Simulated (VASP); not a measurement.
# Adsorption of H2O on Si(100), buckled dimers, part 3 of 10

Aim: how strongly H2O binds to Si(100), buckled dimers, and how it shifts the vacuum level. The molecule starts over a lower dimer atom site, upright.

VASP 6.6.1, plane waves and PAW; the level of theory is named at each step.

So far. Step 2 (Surface relaxation): The run ended after 18 ionic steps, 1.100 eV below its first step, once the forces on the free atoms met EDIFFG = -0.03.

## Step 3: Potential and states of the slab (continued)

Level of this step: PBE with D3(BJ); plane waves and PAW (Si, H) (VASP).

ELF in the cb plane at fractional x = 0.000, with atoms of Si and H within 0.2 Å of it. It is the smooth field of the valence electrons, not physical close to the nuclei.

Values, 11 rows by 16 columns, each cell a mean:
```
0.00 0.00 0.00 0.00 0.00 0.03 0.35 0.84 0.53 0.50 0.12 0.05 0.40 0.79 0.55 0.39
0.00 0.00 0.00 0.00 0.00 0.06 0.61 0.99 0.75 0.23 0.05 0.24 0.53 0.91 0.63 0.15
0.00 0.00 0.00 0.00 0.00 0.02 0.12 0.44 0.22 0.03 0.04 0.43 0.30 0.57 0.35 0.02
0.00 0.00 0.00 0.00 0.00 0.06 0.52 0.96 0.68 0.16 0.04 0.30 0.48 0.86 0.57 0.10
0.00 0.00 0.00 0.00 0.00 0.05 0.47 0.93 0.65 0.46 0.10 0.07 0.46 0.87 0.62 0.34
0.00 0.00 0.00 0.00 0.00 0.01 0.14 0.59 0.27 0.54 0.14 0.03 0.35 0.52 0.33 0.47
0.00 0.00 0.00 0.00 0.00 0.06 0.60 0.98 0.75 0.38 0.07 0.18 0.65 0.83 0.44 0.31
0.00 0.00 0.00 0.00 0.00 0.03 0.35 0.79 0.51 0.09 0.06 0.44 0.41 0.73 0.23 0.07
0.00 0.00 0.00 0.00 0.00 0.03 0.22 0.61 0.36 0.05 0.07 0.48 0.30 0.65 0.17 0.05
0.00 0.00 0.00 0.00 0.00 0.07 0.64 0.99 0.78 0.31 0.06 0.24 0.66 0.86 0.44 0.24
0.00 0.00 0.00 0.00 0.00 0.01 0.21 0.67 0.36 0.53 0.13 0.05 0.41 0.55 0.34 0.46
```
Columns run along c (16.0 Å, from fractional 0.00 to 0.64 of the cell), rows up along b (7.7 Å). Atoms in or near the plane, at fractional coordinates: Si at (0.34, 0.00), Si at (0.34, 0.50), Si at (0.50, 0.25), Si at (0.51, 0.75), Si at (0.56, 0.01), Si at (0.56, 0.49), H at (0.30, 0.14), H at (0.30, 0.86), H at (0.30, 0.64), H at (0.30, 0.36).

Valence density in the cb plane at fractional x = 0.000, with atoms of Si and H within 0.2 Å of it. It is the smooth field of the valence electrons, not physical close to the nuclei.

Ten steps, logarithmic in the rise over the least value, from '0' (-0.1 e/Å³) to '9' (1.5 e/Å³), each cell a mean:
```
44444444444444444445787567765444455677667655
44444444444444444456898776655444556778776654
44444444444444444457998766554445567787766544
44444444444444444456887655444455676777765444
44444444444444444445666554444456675467655444
44444444444444444445666554444456675467655444
44444444444444444456887655444455677777765444
44444444444444444457998766554445566788766544
44444444444444444456898776655444556778776654
44444444444444444445787557765444455677667655
44444444444444444445677357765444455676357765
44444444444444444456788767655444556777667665
44444444444444444457998766655455567777777655
44444444444444444457998765554555677787766554
44444444444444444456776554444556765777655544
44444444444444444445666544444556760577655544
44444444444444444456776554444556766777655544
44444444444444444457998765554555677787766554
44444444444444444457998766655455566777777655
44444444444444444456788767655444556777667665
44444444444444444445676157765444455676247765
```
Columns run along c (16.0 Å, from fractional 0.00 to 0.64 of the cell), rows up along b (7.7 Å). Atoms in or near the plane, at fractional coordinates: Si at (0.34, 0.00), Si at (0.34, 0.50), Si at (0.50, 0.25), Si at (0.51, 0.75), Si at (0.56, 0.01), Si at (0.56, 0.49), H at (0.30, 0.14), H at (0.30, 0.86), H at (0.30, 0.64), H at (0.30, 0.36).

Electrostatic potential energy in the cb plane at fractional x = 0.000, with atoms of Si and H within 0.2 Å of it. With pseudopotentials it is smooth inside the atoms' cores, unlike the true potential.

Values in eV, 11 rows by 16 columns, each cell a mean:
```
  3   3   3   3   3   3   3  -6 -52 -15   2   2  -1 -23 -35   0
  3   3   3   3   4   4   3 -14  -5  -1   2   0 -20 -13  -2   2
  3   3   3   3   3   3   3   0   2   2   2  -2 -60 -40   1   3
  3   3   3   3   4   3   3 -11  -2   0   2   0 -32 -19  -1   2
  3   3   3   3   3   4   3  -7 -39 -11   2   2  -2 -17 -24   0
  3   3   3   3   3   3   3  -6 -70 -23   1   2   0 -41 -58  -1
  3   3   3   3   3   3   3 -11 -22  -6   2   0  -5 -16 -24   0
  3   3   3   3   3   3   3  -7   0   1   2  -6 -56 -15  -1   2
  3   3   3   3   3   3   3  -3   1   2   2  -8 -66 -19   0   2
  3   3   3   3   3   3   3 -13 -13  -3   2   0 -11 -11 -14   1
  3   3   3   3   3   3   3  -6 -65 -21   2   2   0 -39 -56  -1
```
Columns run along c (16.0 Å, from fractional 0.00 to 0.64 of the cell; values clipped at the 3rd and 97th percentile), rows up along b (7.7 Å). Atoms in or near the plane, at fractional coordinates: Si at (0.34, 0.00), Si at (0.34, 0.50), Si at (0.50, 0.25), Si at (0.51, 0.75), Si at (0.56, 0.01), Si at (0.56, 0.49), H at (0.30, 0.14), H at (0.30, 0.86), H at (0.30, 0.64), H at (0.30, 0.36).

The map of layer states is cut here 0.5 eV above the Fermi level, so it leaves out the states above that.

The vacuum level lies 5.14 eV above the highest filled level at the upper face; the two faces differ by 0.08 eV, the step that the slab's dipole of 0.026 e·Å makes.

VASP counts the dipole in electrons times Å, so a positive number points the physical dipole along −c.

The program found no field-free point at its default tolerance, but its printed level agrees with the flat part of the planar average.

## Step 4: The free molecule

This step: PBE with D3(BJ); plane waves and PAW (H, O) (VASP 6.6.1).

System of this step: H2O. The cell holds 3 atoms: 2 H and 1 O. Cell: a = 11.000 Å, b = 13.500 Å, c = 13.000 Å, α = 90.0°, β = 90.0°, γ = 90.0°. Vacuum lies along a, b and c.

The adsorption energy needs the molecule on its own, relaxed in a large box with the same cutoff and functional.

Contents of INCAR:

```
SYSTEM = H2O
PREC = Normal
ENCUT = 400
EDIFF = 1E-05
NELM = 120
ISMEAR = 0
SIGMA = 0.01
LREAL = Auto
ALGO = Fast
GGA = PE
IVDW = 12
NBANDS = 10
LORBIT = 11
LWAVE = .FALSE.
LCHARG = .FALSE.
NCORE = 8
IBRION = 2
NSW = 40
ISIF = 2
EDIFFG = -0.03
POTIM = 0.4
MAXMIX = 40
ISYM = 0
```

Contents of POSCAR:

```
H2O
1.0
   11.0000000000      0.0000000000      0.0000000000
    0.0000000000     13.5000000000      0.0000000000
    0.0000000000      0.0000000000     13.0000000000
H O
2 1
Direct
    0.5000000000      0.5565362200      0.5229349700
    0.5000000000      0.4434637800      0.5229349700
    0.5000000000      0.5000000000      0.4770650300
```

Contents of KPOINTS:

```
Automatic mesh
0
Gamma
1 1 1
0 0 0
```

Potentials, in the order of the species: H and O (PBE family, release 64).

Started as:

```sh
$ mpirun -np 8 vasp_gam
```

The log of the run:

```text
[banner, memory and clock lines left out]
running    8 mpi-ranks, on    1 nodes
 distrk:  each k-point on    8 cores,    1 groups
 distr:  one band on    8 cores,    1 groups

 POSCAR found type information on POSCAR H O
 POSCAR found :  2 types and       3 ions
 [... a notice as in an earlier step ...]

|                                                                             |
|               ----> ADVICE to this user running VASP <----                  |
|                                                                             |
|     You have a (more or less) 'small supercell' and for smaller cells       |
|     it is recommended to use the reciprocal-space projection scheme!        |
|     The real-space optimization is not efficient for small cells and it     |
|     is also less accurate ...                                               |
|     Therefore, set LREAL=.FALSE. in the INCAR file.                         |
|                                                                             |

 LDA part: xc-table for (Slater+PW92), standard interpolation
 POSCAR, INCAR and KPOINTS ok, starting setup
 FFT: planning ... GRIDC
 FFT: planning ... GRID_SOFT
 FFT: planning ... GRID
 WAVECAR not read
 entering main loop
       N       E                     dE             d eps       ncg     rms          rms(c)
DAV:   1     0.802215348006E+02    0.80222E+02   -0.15577E+03    28   0.301E+02
DAV:   2     0.160500810728E+02   -0.64171E+02   -0.64060E+02    36   0.510E+01
DAV:   3    -0.132980541797E+02   -0.29348E+02   -0.29294E+02    30   0.611E+01
DAV:   4    -0.162325140701E+02   -0.29345E+01   -0.29339E+01    24   0.203E+01
DAV:   5    -0.162626746248E+02   -0.30161E-01   -0.30160E-01    36   0.256E+00    0.791E+00
RMM:   6    -0.143285947913E+02    0.19341E+01   -0.61381E+00    20   0.153E+01    0.302E+00
RMM:   7    -0.142575151115E+02    0.71080E-01   -0.82922E-01    20   0.476E+00    0.206E+00
RMM:   8    -0.141973925951E+02    0.60123E-01   -0.13034E-01    20   0.244E+00    0.197E-01
RMM:   9    -0.142015222200E+02   -0.41296E-02   -0.49879E-02    21   0.909E-01    0.184E-01
RMM:  10    -0.142091961784E+02   -0.76740E-02   -0.58908E-03    20   0.463E-01    0.949E-02
RMM:  11    -0.142122861912E+02   -0.30900E-02   -0.33933E-03    20   0.349E-01    0.115E-01
RMM:  12    -0.142203700253E+02   -0.80838E-02   -0.25244E-02    20   0.840E-01    0.268E-01
RMM:  13    -0.142196187816E+02    0.75124E-03   -0.39574E-03    20   0.396E-01    0.134E-01
RMM:  14    -0.142202499343E+02   -0.63115E-03   -0.44874E-03    20   0.417E-01    0.369E-02
RMM:  15    -0.142213513222E+02   -0.11014E-02   -0.10173E-03    20   0.191E-01    0.588E-02
RMM:  16    -0.142216009710E+02   -0.24965E-03   -0.15114E-04    19   0.697E-02    0.548E-02
RMM:  17    -0.142217378928E+02   -0.13692E-03   -0.42636E-04    20   0.130E-01    0.757E-03
RMM:  18    -0.142217832027E+02   -0.45310E-04   -0.77675E-05    21   0.549E-02    0.132E-02
RMM:  19    -0.142218208561E+02   -0.37653E-04   -0.10018E-05    17   0.201E-02    0.397E-03
RMM:  20    -0.142218361426E+02   -0.15286E-04   -0.87389E-07    15   0.572E-03    0.542E-03
RMM:  21    -0.142218473007E+02   -0.11158E-04   -0.43347E-07    14   0.408E-03    0.436E-03
RMM:  22    -0.142218512718E+02   -0.39711E-05   -0.79720E-06    16   0.173E-02
   1 F= -.14231667E+02 E0= -.14231667E+02  d E =-.142317E+02
 curvature:   0.00 expect dE= 0.000E+00 dE for cont linesearch  0.000E+00
 trial: gam= 0.00000 g(F)=  0.531E-02 g(S)=  0.000E+00 ort = 0.000E+00 (trialstep = 0.100E+01)
 search vector abs. value=  0.531E-02
 bond charge predicted
       N       E                     dE             d eps       ncg     rms          rms(c)
DAV:   1    -0.142201523187E+02    0.16950E-02   -0.44396E-01    20   0.544E+00    0.269E-01
RMM:   2    -0.142208926915E+02   -0.74037E-03   -0.79320E-03    20   0.684E-01    0.313E-01
RMM:   3    -0.142198348656E+02    0.10578E-02   -0.12507E-03    20   0.288E-01    0.216E-01
RMM:   4    -0.142196631129E+02    0.17175E-03   -0.55835E-04    20   0.152E-01    0.170E-01
RMM:   5    -0.142192643007E+02    0.39881E-03   -0.17893E-03    20   0.247E-01    0.688E-02
RMM:   6    -0.142192576851E+02    0.66157E-05   -0.53218E-04    20   0.141E-01    0.291E-02
RMM:   7    -0.142192838731E+02   -0.26188E-04   -0.28083E-04    21   0.941E-02    0.371E-03
RMM:   8    -0.142193021880E+02   -0.18315E-04   -0.68535E-05    19   0.446E-02    0.104E-02
RMM:   9    -0.142193007442E+02    0.14438E-05   -0.73737E-06    16   0.178E-02
   2 F= -.14229118E+02 E0= -.14229118E+02  d E =0.254986E-02
[...]
3 F= -.14232557E+02 E0= -.14232557E+02  d E =-.889534E-03
 curvature:  -0.17 expect dE=-0.542E-04 dE for cont linesearch -0.617E-07
 trial: gam= 0.05154 g(F)=  0.318E-03 g(S)=  0.000E+00 ort = 0.439E-04 (trialstep = 0.867E+00)
 search vector abs. value=  0.336E-03
 bond charge predicted
       N       E                     dE             d eps       ncg     rms          rms(c)
DAV:   1    -0.142229441822E+02   -0.20844E-03   -0.13031E-02    22   0.985E-01    0.231E-02
RMM:   2    -0.142230254239E+02   -0.81242E-04   -0.88898E-04    20   0.185E-01    0.639E-02
RMM:   3    -0.142229324650E+02    0.92959E-04   -0.11909E-04    20   0.722E-02    0.391E-02
RMM:   4    -0.142229345169E+02   -0.20519E-05   -0.43047E-04    20   0.121E-01    0.164E-02
RMM:   5    -0.142229448553E+02   -0.10338E-04   -0.23666E-05    19   0.334E-02    0.864E-03
RMM:   6    -0.142229476702E+02   -0.28149E-05   -0.10338E-05    16   0.208E-02
   4 F= -.14232764E+02 E0= -.14232764E+02  d E =-.206642E-03
 trial-energy change:   -0.000207  1 .order   -0.000208   -0.000277   -0.000139
 step:   1.7364(harm=  1.7364)  dis= 0.00345  next Energy=   -14.232835 (dE=-0.278E-03)
 reached required accuracy - stopping structural energy minimisation
```

Run time: 13 s. Hardware: 8 MPI ranks of Intel Xeon Platinum 8488C (Sapphire Rapids), shared host; peak memory 1.5 GiB.

OUTCAR, selected parts (step 4):

```text
 Found      1 irreducible k-points:

   k-points           NKPTS =      1   k-points in BZ     NKDIM =      1   number of bands    NBANDS=     10

   dimension x,y,z NGX =    54 NGY =   70 NGZ =   64
   dimension x,y,z NGXF=   108 NGYF=  140 NGZF=  128

   ENCUT  =  400.0 eV  29.40 Ry    5.42 a.u.  17.94 22.02 21.20*2*pi/ulx,y,z

   NELECT =       8.0000    total number of electrons

 Edisp (eV)   -0.00982

 E-fermi :  -7.1102

 k-point     1 :       0.0000    0.0000    0.0000
  band No.  band energies     occupation
      1     -25.2533      2.00000
      2     -13.0320      2.00000
      3      -9.2335      2.00000
      4      -7.1583      2.00000
      5      -0.9659      0.00000
      6       0.1706      0.00000
      7       0.3915      0.00000
      8       0.6889      0.00000
      9       0.7554      0.00000
    ...

 Edisp (eV)   -0.00982

  Total      -0.87066    -0.67984    -0.80177    -0.00002    -0.00000     0.00003
  in kB      -0.72258    -0.56422    -0.66541    -0.00001    -0.00000     0.00002
  external pressure =       -0.65 kB  Pullay stress =        0.00 kB

  energy-cutoff  :      400.00
  volume of cell :     1930.50
      direct lattice vectors                 reciprocal lattice vectors
    11.000000000  0.000000000  0.000000000     0.090909091  0.000000000  0.000000000
     0.000000000 13.500000000  0.000000000     0.000000000  0.074074074  0.000000000
     0.000000000  0.000000000 13.000000000     0.000000000  0.000000000  0.076923077

 POSITION                                       TOTAL-FORCE (eV/Angst)
 -----------------------------------------------------------------------------------
      5.50000      7.51765      6.79855         0.000003      0.020791     -0.014052
      5.50000      5.98235      6.79855         0.000004     -0.020795     -0.014053
      5.50000      6.75000      6.20106        -0.000007      0.000004      0.028106
 -----------------------------------------------------------------------------------
    total drift:                               -0.000008      0.000007      0.007312

  FREE ENERGIE OF THE ION-ELECTRON SYSTEM (eV)
  ---------------------------------------------------
  free  energy   TOTEN  =       -14.2327636130 eV

  energy  without entropy=      -14.2327636130  energy(sigma->0) =      -14.23276361

 total charge
# of ion       s       p       d       tot
------------------------------------------
    1        0.628   0.114   0.000   0.741
    2        0.628   0.114   0.000   0.741
    3        1.592   3.614   0.000   5.206
--------------------------------------------------
tot          2.847   3.842   0.000   6.689

[... 1 part as in an earlier step ...]

[... 3 further parts left out ...]
```

The steps of the relaxation:

| step | energy less that of the first step (eV) | largest force (eV/Å) |
| --- | --- | --- |
| 1 | 0.0000 | 0.2276 |
| 2 | 0.0025 | 0.5420 |
| 3 | -0.0009 | 0.0572 |
| 4 | -0.0011 | 0.0281 |

This step gave:

* electronic cycles: 42
* electrons: 8
* free energy (TOTEN): -14.23 eV
* gap between the highest filled and lowest empty level: 6.192 eV

The run ended after 4 ionic steps, 0.001 eV below its first step, once the forces on the free atoms met EDIFFG = -0.03.

Energy at zero smearing: -14.23276 eV.

(Part 3 of 10 ends here.)

[Lines on the potential files, build, host, timing and source positions are cut from VASP's logs without a mark.]

[Logs are printed without paths, hosts, clocks, repeated set-up lines and the standing remarks that a program may print on its own settings, such as how far it seeks lower states.]

[Hosts, paths, dates, database ids (printed as entryN), source tags and the programs' standing remarks are cut or masked in the printed files.]

[Runs that stopped without an error message from VASP are left out.]

[In band tables of VASP the shares of atoms and orbitals are scaled to a sum of 1 inside the atoms' spheres.]
